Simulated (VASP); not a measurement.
## NaScSe2 (a cell with a defect): single point with PBE

NaScSe2 (a cell with a defect):

```xyz
4
Lattice="1.9335 3.3594 0.0040 -1.9240 3.3539 0.0010 0.0021 -2.2327 6.7814" Properties=species:S:1:pos:R:3 pbc="T T T"
Na   -1.7543    3.6106    0.5473
Se   -0.0904    1.9898    3.8492
Se    0.2579    4.7511    1.4741
Sc   -0.2250   -0.0495    4.8381
```

The cell was built by a generator and needn't be a form met in nature.

```yaml
Program: VASP 6.6.1
Task: single point
Functional: PBE
Potentials_or_basis: VASP PAW PBE potentials, release 64 (Na_pv, Se, Sc_sv)
Cutoff: 520 eV
k_mesh: 4 × 4 × 2
Occupations: fermi-dirac, width 0.05 eV
Spin: no spin polarisation
```

```
Pressure               : 17.4 GPa
Largest force          : 3.343 eV/Å
Band gap on the k mesh : none (metal or under the smearing width)
```

Forces in eV/Å, atoms in the order of the input:
```
Na   0.650 -0.035 -1.068
Se  -0.673  2.258 -1.212
Se  -0.694  0.206  0.098
Sc   0.716 -2.430  2.182
```

Stress tensor (GPa, compression positive):
```
17.01  0.10  1.27
 0.10 27.56 -3.88
 1.27 -3.88  7.74
```

Levels at points of the mesh, in eV from the Fermi level:
| k point | band 12 | band 13 | band 14 | band 15 | band 16 | band 17 | band 18 | band 19 |
| --- | --- | --- | --- | --- | --- | --- | --- | --- |
| (0.00, 0.00, 0.00) | -3.26 | -1.09 | 0.03 | 0.06 | 0.72 | 0.96 | 1.29 | 2.90 |
| (0.50, 0.00, 0.00) | -3.21 | -1.89 | -1.57 | -0.47 | 0.86 | 1.14 | 1.54 | 2.01 |
| (0.00, 0.50, 0.00) | -3.39 | -1.90 | -1.09 | -0.46 | 0.47 | 1.57 | 1.71 | 1.95 |
| (0.50, 0.50, 0.00) | -3.11 | -2.40 | -1.43 | -0.47 | 0.20 | 0.95 | 1.46 | 1.86 |
| (0.00, 0.00, 0.50) | -3.28 | -2.40 | -0.03 | -0.01 | 1.00 | 1.29 | 1.68 | 2.94 |
| (0.50, 0.00, 0.50) | -3.22 | -1.99 | -0.54 | -0.42 | 0.09 | 1.29 | 1.37 | 1.97 |
| (0.00, 0.50, 0.50) | -3.42 | -2.06 | -1.32 | -0.63 | 0.40 | 1.33 | 1.70 | 2.03 |
| (0.50, 0.50, 0.50) | -3.08 | -2.10 | -0.62 | -0.27 | 0.05 | 1.10 | 1.51 | 1.83 |

It took 100 s on 1 thread of Intel(R) Xeon(R) Platinum 8259CL CPU @ 2.50GHz (Skylake/Cascade Lake) (shared host), peak memory 0.23 GiB.

Caveat: the k mesh is coarse (spacing up to 0.48 Å⁻¹), so the values aren't converged; so large a pressure means that the cell lies far from this level's equilibrium, or that cutoff or potentials fall short.
